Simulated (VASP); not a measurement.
OSZICAR of a VASP run on SrTe (rock salt):

**OSZICAR**
```
       N       E                     dE             d eps       ncg     rms          rms(c)
DAV:   1     0.558093953564E+02    0.55809E+02   -0.60555E+03   384   0.934E+02
DAV:   2    -0.529626260636E+01   -0.61106E+02   -0.57760E+02   472   0.180E+02
DAV:   3    -0.877108504746E+01   -0.34748E+01   -0.34513E+01   564   0.382E+01
DAV:   4    -0.894136175935E+01   -0.17028E+00   -0.17005E+00   572   0.742E+00
DAV:   5    -0.894286008726E+01   -0.14983E-02   -0.14982E-02   508   0.838E-01    0.160E+01
DAV:   6    -0.883729707837E+01    0.10556E+00   -0.18263E-01   476   0.246E+00    0.956E+00
DAV:   7    -0.883026999976E+01    0.70271E-02   -0.19670E-01   524   0.290E+00    0.865E-01
DAV:   8    -0.882843428474E+01    0.18357E-02   -0.25933E-02   468   0.804E-01    0.274E-01
DAV:   9    -0.882859283011E+01   -0.15855E-03   -0.89864E-04   504   0.239E-01    0.939E-02
DAV:  10    -0.882867512338E+01   -0.82293E-04   -0.88515E-05   500   0.672E-02    0.176E-02
DAV:  11    -0.882868334056E+01   -0.82172E-05   -0.10629E-05   532   0.237E-02    0.223E-02
DAV:  12    -0.882868333277E+01    0.77980E-08   -0.56661E-07   304   0.589E-03
   1 F= -.88286833E+01 E0= -.88286833E+01  d E =-.882868E+01
       N       E                     dE             d eps       ncg     rms          rms(c)
DAV:   1    -0.887325759555E+01   -0.44574E-01   -0.99814E-01   448   0.756E+00    0.152E+00
DAV:   2    -0.884319163877E+01    0.30066E-01   -0.81714E-02   500   0.236E+00    0.752E-01
DAV:   3    -0.883142365602E+01    0.11768E-01   -0.26355E-02   648   0.107E+00    0.565E-01
DAV:   4    -0.883165038236E+01   -0.22673E-03   -0.19985E-03   696   0.277E-01    0.305E-01
DAV:   5    -0.883198496967E+01   -0.33459E-03   -0.21831E-03   632   0.251E-01    0.360E-02
DAV:   6    -0.883198022117E+01    0.47485E-05   -0.36932E-05   452   0.449E-02    0.267E-02
DAV:   7    -0.883197604138E+01    0.41798E-05   -0.10463E-05   608   0.166E-02    0.611E-03
DAV:   8    -0.883197607170E+01   -0.30316E-07   -0.25211E-07   280   0.484E-03
   2 F= -.88319761E+01 E0= -.88319761E+01  d E =-.329274E-02
       N       E                     dE             d eps       ncg     rms          rms(c)
DAV:   1    -0.883266444861E+01   -0.68841E-03   -0.15102E-02   452   0.935E-01    0.203E-01
DAV:   2    -0.883222246614E+01    0.44198E-03   -0.12743E-03   504   0.288E-01    0.972E-02
DAV:   3    -0.883204862054E+01    0.17385E-03   -0.32182E-04   660   0.120E-01    0.799E-02
DAV:   4    -0.883204100577E+01    0.76148E-05   -0.51858E-05   708   0.430E-02    0.443E-02
DAV:   5    -0.883204218362E+01   -0.11778E-05   -0.36173E-05   644   0.328E-02    0.645E-03
DAV:   6    -0.883204214248E+01    0.41138E-07   -0.56024E-07   284   0.585E-03
   3 F= -.88320421E+01 E0= -.88320421E+01  d E =-.335881E-02
```

Q: Which electronic solver shows in the log?

A: It is blocked Davidson (ALGO = Normal, or the opening steps of other solvers). The INCAR had ALGO = Normal.

Q: Can the final energy be trusted as converged?

A: The run converged. It stopped with EDIFF = 1E-6, NELM = 100, NSW = 60 and EDIFFG = -0.01 after 3 ionic steps (PBEsol GGA, plane waves, VASP's PBE PAW potentials (set 64)). Energy and stress use the plane-wave basis of the starting cell.

The compound is SrTe in the rock salt structure. This run relaxes it. Symmetry was kept, so distortions that lower it aren't found.
